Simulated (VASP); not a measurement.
Method: PBEsol GGA, VASP's PBE PAW potentials (set 64) (plane waves; VASP 6.6.1).

VASP ran on this input.

**INCAR**
```
SYSTEM = IrO2
PREC = Accurate
ENCUT = 520
EDIFF = 1E-6
NELM = 100
ALGO = Normal
LREAL = .FALSE.
LASPH = .TRUE.
ISMEAR = 1
SIGMA = 0.1
GGA = PS
LMAXMIX = 6
LWAVE = .FALSE.
LCHARG = .FALSE.
IBRION = 2
ISIF = 3
NSW = 60
EDIFFG = -0.02
```

KPOINTS:
```
kpoints
0
Gamma
6 6 9
0 0 0
```

File POSCAR:
```
IrO2
1
    4.4819046225     0.0000000000     0.0000000000
   -0.0000000000     4.4819046225     0.0000000000
    0.0000000000     0.0000000000     3.1686587671
Ir O
2 4
Direct
  0.0000000000   0.0000000000   0.0000000000
  0.5000000000   0.5000000000   0.5000000000
  0.3095648507   0.3095648507   1.0000000000
  0.1904351493   0.8095648507   0.5000000000
  0.6904351493   0.6904351493   0.0000000000
  0.8095648507   0.1904351493   0.5000000000
```

POTCAR, in this order: Ir O (PBE.64 set). Program: vasp_std.

### Question
What will the output report for the number of irreducible k-points (NKPTS), number of bands (NBANDS), largest plane-wave count, number of space-group operations, FFT grid (NGX, NGY, NGZ)?

### Answer

```
Item                                          Result
--------------------------------------  ------------
number of irreducible k-points (NKPTS)            50
number of bands (NBANDS)                          25
largest plane-wave count                        1736
number of space-group operations                  16
FFT grid (NGX, NGY, NGZ)                36 × 36 × 24
```

The structure comes from a measured IrO2 entry (P4_2/mnm) of the Crystallography Open Database, whose conditions weren't checked. This run relaxes it. Symmetry was kept, so distortions that lower it aren't found. The start is the result of an earlier pass.
